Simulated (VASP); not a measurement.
# Li3Sc5 (R-3m) in VASP: single point with PBEsol

Aim: the single point of Li3Sc5 with PBEsol.

Everything below comes from runs of VASP 6.6.1. Logs are shortened: lines on timing, memory, paths and dates and some standing lists are left out, and cuts for length are marked.

**1. The cell of the first run**

It takes space group R-3m (No. 166, trigonal). Conventional cell: a = 6.326 Å, b = 6.326 Å, c = 15.496 Å, α = 90.00°, β = 90.00°, γ = 120.00°. Li (site symmetry 2/m) has 4 Li at 3.16 Å and 8 Sc at 3.16 Å within 4.2 Å. Within 4.2 Å of Sc (site symmetry -3m) lie 6 Li at 3.16 Å and 6 Sc at 3.16 Å. Sc (site symmetry 2/m) has 4 Li at 3.16 Å and 8 Sc at 3.16 Å within 4.2 Å. Sc (site symmetry -3m) has 6 Li at 3.16 Å and 6 Sc at 3.16 Å within 4.2 Å.

**2. Single point, PBEsol**

Input file INCAR:

```
SYSTEM = Li3Sc5
  PREC = Accurate
  ENCUT = 750
  EDIFF = 1E-6
  ISMEAR = -1
  SIGMA = 0.1
  LREAL = .FALSE.
  LASPH = .TRUE.
  NELM = 120
  ALGO = Normal
  ISIF = 2
  LWAVE = .FALSE.
  LCHARG = .FALSE.
  GGA = PS
  NBANDS = 42
  GGA_COMPAT = .FALSE.
```

Input file KPOINTS:

```
regular mesh
0
G
  4 4 4
  0 0 0
```

Input file POSCAR:

```
Li3Sc5
1.0
    0.0000000000      4.4734473756      4.4734473756
    4.4734473756      0.0000000000      4.4734473756
    4.4734473756      4.4734473756      0.0000000000
Li Sc
3 5
Direct
    0.0000000000      0.0000000000      0.0000000000
    0.0000000000      0.5000000000      0.0000000000
    0.5000000000      0.0000000000      0.0000000000
    0.0000000000      0.0000000000      0.5000000000
    0.0000000000      0.5000000000      0.5000000000
    0.5000000000      0.0000000000      0.5000000000
    0.5000000000      0.5000000000      0.0000000000
    0.5000000000      0.5000000000      0.5000000000
```

Potentials or basis: VASP PAW PBE potentials, release 64 (Li_sv, Sc_sv).

On the command line:

```bash
cat potpaw_PBE.64/Li_sv/POTCAR potpaw_PBE.64/Sc_sv/POTCAR > POTCAR
mpirun -np 1 vasp_std > vasp.out
```

OUTCAR:

```text
SYSTEM = Li3Sc5
   PREC = Accurate
   ENCUT = 750
   EDIFF = 1E-6
   ISMEAR = -1
   LREAL = .FALSE.
   LASPH = .TRUE.
   NELM = 120
   ISIF = 2
   GGA = PS

 ion  position               nearest neighbor table
   1  0.000  0.000  0.000-
   2  0.000  0.500  0.000-
   3  0.500  0.000  0.000-
   4  0.000  0.000  0.500-   5 3.16   6 3.16   5 3.16   8 3.16   6 3.16   8 3.16
   5  0.000  0.500  0.500-   4 3.16   8 3.16   7 3.16   4 3.16   6 3.16   6 3.16   7 3.16   8 3.16

   6  0.500  0.000  0.500-   4 3.16   8 3.16   7 3.16   5 3.16   7 3.16   8 3.16   4 3.16   5 3.16

   7  0.500  0.500  0.000-   8 3.16   5 3.16   6 3.16   8 3.16   6 3.16   5 3.16
   8  0.500  0.500  0.500-   5 3.16   6 3.16   7 3.16   7 3.16   4 3.16   6 3.16   4 3.16   5 3.16

  LATTYP: Found a face centered cubic cell.
 ALAT       =     8.9468947512

  Lattice vectors:

 A1 = (   0.0000000000,   4.4734473756,   4.4734473756)
 A2 = (   4.4734473756,   0.0000000000,   4.4734473756)
 A3 = (   4.4734473756,   4.4734473756,   0.0000000000)

Analysis of symmetry for initial positions (statically):
=====================================================================
 Subroutine PRICEL returns:
 Original cell was already a primitive cell.

 Routine SETGRP: Setting up the symmetry group for a
 face centered cubic supercell.

 Subroutine GETGRP returns: Found 12 space group operations
 (whereof  4 operations were pure point group operations)
 out of a pool of 48 trial point group operations.

The static configuration has the point symmetry C_2h.
 The point group associated with its full space group is D_3d.

Analysis of symmetry for dynamics (positions and initial velocities):
=====================================================================
 Subroutine PRICEL returns:
 Original cell was already a primitive cell.

 Routine SETGRP: Setting up the symmetry group for a
 face centered cubic supercell.

 Subroutine GETGRP returns: Found 12 space group operations
 (whereof  4 operations were pure point group operations)
 out of a pool of 48 trial point group operations.

The dynamic configuration has the point symmetry C_2h.
 The point group associated with its full space group is D_3d.

 Subroutine INISYM returns: Found 12 space group operations
 (whereof  4 operations are pure point group operations),
 and found     1 'primitive' translations

----------------------------------------------------------------------------------------

                                     Primitive cell

  volume of cell :     179.0429

  direct lattice vectors                    reciprocal lattice vectors
     0.000000000  4.473447376  4.473447376    -0.111770623  0.111770623  0.111770623
     4.473447376  0.000000000  4.473447376     0.111770623 -0.111770623  0.111770623
     4.473447376  4.473447376  0.000000000     0.111770623  0.111770623 -0.111770623

  length of vectors
     6.326409949  6.326409949  6.326409949     0.193592398  0.193592398  0.193592398

  position of ions in fractional coordinates (direct lattice)
     0.000000000  0.000000000  0.000000000
     0.000000000  0.500000000  0.000000000
     0.500000000  0.000000000  0.000000000
     0.000000000  0.000000000  0.500000000
     0.000000000  0.500000000  0.500000000
     0.500000000  0.000000000  0.500000000
     0.500000000  0.500000000  0.000000000
     0.500000000  0.500000000  0.500000000

  ion indices of the primitive-cell ions
   primitive index   ion index
                 1           1
                 2           2
                 3           3
                 4           4
                 5           5
                 6           6
                 7           7
                 8           8

----------------------------------------------------------------------------------------

 KPOINTS: regular mesh

Automatic generation of k-mesh.
 Grid dimensions read from file:
 generate k-points for:    4    4    4

 Generating k-lattice:

  Cartesian coordinates                     Fractional coordinates (reciprocal lattice)
    -0.027942656  0.027942656  0.027942656     0.250000000  0.000000000  0.000000000
     0.027942656 -0.027942656  0.027942656     0.000000000  0.250000000  0.000000000
     0.027942656  0.027942656 -0.027942656     0.000000000  0.000000000  0.250000000

  Length of vectors
     0.048398099  0.048398099  0.048398099

  Shift w.r.t. Gamma in fractional coordinates (k-lattice)
     0.000000000  0.000000000  0.000000000

 Subroutine IBZKPT returns following result:
 ===========================================

 Found     13 irreducible k-points:

 Following reciprocal coordinates:
            Coordinates               Weight
  0.000000  0.000000  0.000000      1.000000
  0.250000  0.000000  0.000000      6.000000
  0.000000  0.000000  0.250000      2.000000
  0.500000  0.000000  0.000000      3.000000
  0.000000  0.000000  0.500000      1.000000
  0.250000  0.250000  0.000000      6.000000
  0.500000  0.250000  0.000000     12.000000
  0.000000  0.500000  0.250000      6.000000
  0.250000  0.000000  0.500000      6.000000
 -0.250000  0.250000  0.000000      6.000000
  0.000000 -0.250000  0.250000      6.000000
  0.500000  0.500000  0.000000      3.000000
 -0.250000  0.500000  0.250000      6.000000
   k-points           NKPTS =     13   k-points in BZ     NKDIM =     13   number of bands    NBANDS=     42
   number of dos      NEDOS =    301   number of ions     NIONS =      8
   total plane-waves  NPLWV = 216000
   dimension x,y,z NGX =    60 NGY =   60 NGZ =   60
   dimension x,y,z NGXF=   120 NGYF=  120 NGZF=  120
   ions per type =               3   5
   NGX,Y,Z   is equivalent  to a cutoff of  15.77, 15.77, 15.77 a.u.
   NGXF,Y,Z  is equivalent  to a cutoff of  31.53, 31.53, 31.53 a.u.
 SYSTEM =  Li3Sc5
   PREC   = accura    normal or accurate (medium, high low for compatibility)
   ISTART =      0    job   : 0-new  1-cont  2-samecut
   ICHARG =      2    charge: 1-file 2-atom 10-const
   ISPIN  =      1    spin polarized calculation?
   LNONCOLLINEAR =      F non collinear calculations
   LSORBIT =      F    spin-orbit coupling
   LASPH  =      T    aspherical Exc in radial PAW
   ENCUT  =  750.0 eV  55.12 Ry    7.42 a.u.  14.13 14.13 14.13*2*pi/ulx,y,z
   NELM   =    120;   NELMIN=  2; NELMDL= -5     # of ELM steps
   EDIFF  = 0.1E-05   stopping-criterion for ELM
   LREAL  =      F    real-space projection
[... 7 lines left out ...]
   TEBEG  =    0.0;   TEEND  =   0.0 temperature during run
   PSTRESS=    0.0 pullay stress
   NELECT =      64.0000    total number of electrons
   NUPDOWN=      -1.0000    fix difference up-down
   EMIN   =  10.00;   EMAX   =-10.00  energy-range for DOS
   EFERMI =   0.00;   METHOD = LEGACY
   ISMEAR =    -1;   SIGMA  =   0.10  broadening in eV -4-tet -1-fermi 0-gaus
   EFERMI_NEDOS =   21; number of points for ismear=-14 and -15
   IALGO  =     38    algorithm
   IMIX   =      4    mixing-type and parameters
     AMIX     =   0.40;   BMIX     =  1.00
     AMIX_MAG =   1.60;   BMIX_MAG =  1.00
  volume/ion in A,a.u.               =      22.38       151.03
  Fermi-wavevector in a.u.,A,eV,Ry     =   1.161848  2.195574 18.366366  1.349890
  Thomas-Fermi vector in A             =   2.298415
   LORBIT       =      0    0 simple, 1 ext, 2 COOP (PROOUT), +10 PAW based schemes
   GGA     = PS    functional components
   LHFCALC =     F    Hartree Fock is set to
   AEXX    =    0.0000 exact exchange contribution
   IVDW    =     0    specifies the selected vdW correction
   LEPSILON=     F    determine dielectric tensor
   LRPA    =     F    only Hartree local field effects (RPA)
 non-spin polarized calculation
  energy-cutoff  :      750.00
  volume of cell :      179.04
 maximum number of plane-waves:      8388
 NGX is ok and might be reduce to    60
   NGX = 29   NGY = 29   NGZ = 29

 number of electron      64.0000010 magnetization

 Free energy of the ion-electron system (eV)
  ---------------------------------------------------
  ext. energy  EPLUGINS =         0.00000000
  ---------------------------------------------------
  free energy    TOTEN  =       -37.37178443 eV

  energy without entropy =      -36.95330410  energy(sigma->0) =      -37.16254427

 E-fermi :   2.7090     XC(G=0):  -9.1377

 val. band max:        2.6889561926   @ k =   0.0000   0.0000   0.2500
 cond. band min:       2.7101216851   @ k =   0.2500   0.0000   0.5000
 fundamental gap:      0.0211654924
 Fermi energy:         2.7089828438

 k-point     1 :       0.0000    0.0000    0.0000
  band No.  band energies     occupation
      1     -46.8326      2.00000
      2     -46.7424      2.00000
      3     -46.5372      2.00000
      4     -46.4980      2.00000
      5     -46.4980      2.00000
      6     -42.2840      2.00000
[... 34 lines left out ...]
     41       4.5490      0.00000
     42       4.5490      0.00000

 k-point     2 :       0.2500    0.0000    0.0000
  band No.  band energies     occupation
      1     -46.8322      2.00000
      2     -46.7413      2.00000
      3     -46.5332      2.00000
      4     -46.5036      2.00000
      5     -46.4980      2.00000
      6     -42.2832      2.00000
[... 34 lines left out ...]
     41       4.1723      0.00000
     42       4.6517      0.00000

 k-point     3 :       0.0000    0.0000    0.2500
  band No.  band energies     occupation
      1     -46.8315      2.00000
      2     -46.7424      2.00000
      3     -46.5383      2.00000
      4     -46.4980      2.00000
      5     -46.4980      2.00000
      6     -42.2841      2.00000
[... 402 lines left out ...]
      4     -46.5113      2.00000
      5     -46.4980      2.00000
      6     -42.2818      2.00000
[... 34 lines left out ...]
     41       3.8356      0.00003
     42       4.4477      0.00000

 k-point    13 :      -0.2500    0.5000    0.2500
  band No.  band energies     occupation
      1     -46.8310      2.00000
      2     -46.7402      2.00000
      3     -46.5274      2.00000
      4     -46.5123      2.00000
      5     -46.4976      2.00000
      6     -42.2819      2.00000
[... 34 lines left out ...]
     41       3.8724      0.00002
     42       4.5763      0.00000

------------------------ aborting loop because EDIFF is reached ----------------------------------------

  FORCE on cell =-STRESS in cart. coord.  units (eV):
  Direction    XX          YY          ZZ          XY          YZ          ZX
  --------------------------------------------------------------------------------------
  -------------------------------------------------------------------------------------
  Total       -0.0546709     -0.0546709     -0.0546709      0.0230150     -0.0230150     -0.0230150
  in kB       -0.4892266     -0.4892266     -0.4892266      0.2059513     -0.2059513     -0.2059513
  external PRESSURE =      -0.4892266 kB  Pullay stress =       0.0000000 kB

 VOLUME and BASIS-vectors are now :
 -----------------------------------------------------------------------------
  energy-cutoff  :      750.00
  volume of cell :      179.04
      direct lattice vectors                 reciprocal lattice vectors
     0.000000000  4.473447376  4.473447376    -0.111770623  0.111770623  0.111770623
     4.473447376  0.000000000  4.473447376     0.111770623 -0.111770623  0.111770623
     4.473447376  4.473447376  0.000000000     0.111770623  0.111770623 -0.111770623

 POSITION                                       TOTAL-FORCE (eV/Angst)
 -----------------------------------------------------------------------------------
      0.00000      0.00000      0.00000        -0.000000     -0.000000     -0.000000
      2.23672      0.00000      2.23672        -0.000000     -0.000000      0.000000
      0.00000      2.23672      2.23672         0.000000      0.000000      0.000000
      2.23672      2.23672      0.00000        -0.000000     -0.000000      0.000000
      4.47345      2.23672      2.23672        -0.000000     -0.000000      0.000000
      2.23672      4.47345      2.23672        -0.000000     -0.000000      0.000000
      2.23672      2.23672      4.47345        -0.000000     -0.000000      0.000000
      4.47345      4.47345      4.47345        -0.000000     -0.000000     -0.000000
 -----------------------------------------------------------------------------------
    total drift:                                0.000000     -0.000000      0.000000

  FREE ENERGIE OF THE ION-ELECTRON SYSTEM (eV)
  ---------------------------------------------------
  free  energy   TOTEN  =       -37.3717844281 eV

  energy  without entropy=      -36.9533041037  energy(sigma->0) =      -37.16254427
```

Wall time 2.3 min (1 thread of Intel Xeon 6975P-C (Granite Rapids), shared host); peak memory 0.51 GiB.

What came out:

```
Free energy            : -37.3718 eV
Pressure               : 0.0 GPa
Band gap on the k mesh : zero (bands 32 and 33 overlap by 0.19 eV)
```

Caveat: the PAW data sets were made with another functional, which shifts forces and pressure a little.
